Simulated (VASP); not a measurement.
Level of theory: PBEsol GGA, VASP's PBE PAW potentials (set 64) (plane waves; VASP 6.6.1). For the alloy's cell: Run with 400 eV cut-off, 7×7×15 Γ-centred mesh, tetrahedra with Blöchl corrections, potentials Ir Au.

```csv
end member,E (eV/atom),V (Å³/atom),gap (eV)
Au (fcc),-3.9238,16.99,0.00
Ir (fcc),-9.8195,14.08,0.00
```

An ordered cell with a fraction 0.25 of the second end member relaxes to

```yaml
crystal:
  lattice:
    - [-0.11256, 4.03589, 3.97168]
    - [4.03589, -0.11256, 3.97168]
    - [1.96166, 1.96166, 0.00000]
  atoms:
    - { symbol: Ir, position: [0.00000, 0.00000, 0.00000] }
    - { symbol: Au, position: [0.00000, 0.50000, 0.00000] }
    - { symbol: Au, position: [0.50000, 0.00000, 0.00000] }
    - { symbol: Au, position: [0.50000, 0.50000, 0.00000] }
```

Unless said otherwise, spin-orbit coupling is left out, though it shifts the bands of the heavy elements here.

Estimate the mixing energy, the deviation from a linear volume and the gap.

Its energy is -5.1278 eV/atom, so the mixing energy is 270 meV/atom. The volume of 16.16 Å³/atom lies -0.6 % from the linear mean. The cell is without a gap at this level.
